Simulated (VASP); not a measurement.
Output of a VASP run:

OSZICAR:
```
       N       E                     dE             d eps       ncg     rms          rms(c)
DAV:   1     0.903163536799E+03    0.90316E+03   -0.50444E+04   816   0.107E+03
DAV:   2     0.402445218193E+02   -0.86292E+03   -0.86075E+03   960   0.277E+02
DAV:   3    -0.327319818045E+02   -0.72977E+02   -0.71963E+02   864   0.802E+01
DAV:   4    -0.350457756263E+02   -0.23138E+01   -0.23130E+01   944   0.136E+01
DAV:   5    -0.351233799543E+02   -0.77604E-01   -0.77580E-01   984   0.216E+00    0.165E+01
DAV:   6    -0.332360521629E+02    0.18873E+01   -0.54620E+00   800   0.106E+01    0.142E+01
DAV:   7    -0.331870909983E+02    0.48961E-01   -0.39952E+00   848   0.575E+00    0.219E+00
DAV:   8    -0.330697152247E+02    0.11738E+00   -0.79700E-01   856   0.408E+00    0.254E+00
DAV:   9    -0.330688456142E+02    0.86961E-03   -0.60041E-02   872   0.937E-01    0.568E-01
DAV:  10    -0.330685585699E+02    0.28704E-03   -0.98116E-03   888   0.453E-01    0.149E-01
DAV:  11    -0.330685776209E+02   -0.19051E-04   -0.73702E-04   896   0.100E-01    0.104E-01
DAV:  12    -0.330686117130E+02   -0.34092E-04   -0.61938E-05   896   0.249E-02    0.550E-02
DAV:  13    -0.330686270149E+02   -0.15302E-04   -0.19662E-05   824   0.170E-02    0.209E-02
DAV:  14    -0.330686303616E+02   -0.33467E-05   -0.53466E-06   688   0.106E-02    0.360E-03
DAV:  15    -0.330686302592E+02    0.10234E-06   -0.44106E-07   512   0.249E-03
   1 F= -.33068630E+02 E0= -.33068630E+02  d E =-.945660E-10
```

File OUTCAR:
```
------------------------ aborting loop because EDIFF is reached ----------------------------------------
  FORCE on cell =-STRESS in cart. coord.  units (eV):
  Direction    XX          YY          ZZ          XY          YZ          ZX
  --------------------------------------------------------------------------------------
  Total        6.4570392      6.4570400      5.5743060     -0.0000000      0.0000000      0.0000000
  in kB       15.2896601     15.2896621     13.1994312     -0.0000000      0.0000000      0.0000000
  external PRESSURE =      14.5929178 kB  Pullay stress =       0.0000000 kB
  volume of cell :      676.62
      direct lattice vectors                 reciprocal lattice vectors
     4.259272000  0.000000000  0.000000000     0.234781906  0.135551388  0.000000000
    -2.129636000  3.688638000  0.000000000     0.000000000  0.271102776  0.000000000
     0.000000000  0.000000000 43.067014000     0.000000000  0.000000000  0.023219627
  FREE ENERGIE OF THE ION-ELECTRON SYSTEM (eV)
  ---------------------------------------------------
  free  energy   TOTEN  =       -33.0686302592 eV

  energy  without entropy=      -33.0686302591  energy(sigma->0) =      -33.06863026
```
(Selected blocks of OUTCAR.)

### POSCAR
```
CdI2
1
    4.2592720000     0.0000000000     0.0000000000
   -2.1296360000     3.6886380000     0.0000000000
    0.0000000000     0.0000000000    43.0670140000
Cd I
6 12
Direct
  0.3333330000   0.6666670000   0.2500000000
  0.6666670000   0.3333330000   0.7500000000
  0.0000000000   0.0000000000   0.4167000000
  0.0000000000   0.0000000000   0.5833000000
  0.0000000000   0.0000000000   0.0834000000
  0.0000000000   0.0000000000   0.9166000000
  0.6666670000   0.3333330000   0.3771000000
  0.3333330000   0.6666670000   0.6229000000
  0.3333330000   0.6666670000   0.1231000000
  0.6666670000   0.3333330000   0.8769000000
  0.3333330000   0.6666670000   0.9564000000
  0.6666670000   0.3333330000   0.0436000000
  0.6666670000   0.3333330000   0.5437000000
  0.3333330000   0.6666670000   0.4563000000
  0.3333330000   0.6666670000   0.7897000000
  0.6666670000   0.3333330000   0.2103000000
  0.0000000000   0.0000000000   0.7104000000
  0.0000000000   0.0000000000   0.2896000000
```

### Question
Reconstruct the remaining input files.

### Answer
One answer among several that fit: the input of the run itself, PBE GGA, plane waves, VASP's PBE PAW potentials (set 64).

KPOINTS:
```
Automatic mesh
0
Gamma
5 5 1
0 0 0
```

INCAR:
```
SYSTEM = CdI2
PREC = Accurate
ENCUT = 300
EDIFF = 1E-6
NELM = 100
ALGO = Normal
LREAL = Auto
LASPH = .TRUE.
ISMEAR = -1
SIGMA = 0.05
GGA = PE
LMAXMIX = 4
LWAVE = .FALSE.
LCHARG = .FALSE.
ISIF = 2
NBANDS = 80
```

POTCAR, in this order: Cd I (PBE.64 set). Program: vasp_std.

At this cut-off the stress carries a Pulay error, which pulls relaxed volumes low.

The structure comes from a computed database's CdI2 entry; how it stands against other phases isn't given here. The cell was not relaxed at this level. The run is one of a series of settings (NBANDS = 80 against the base run), some of them coarse on purpose.
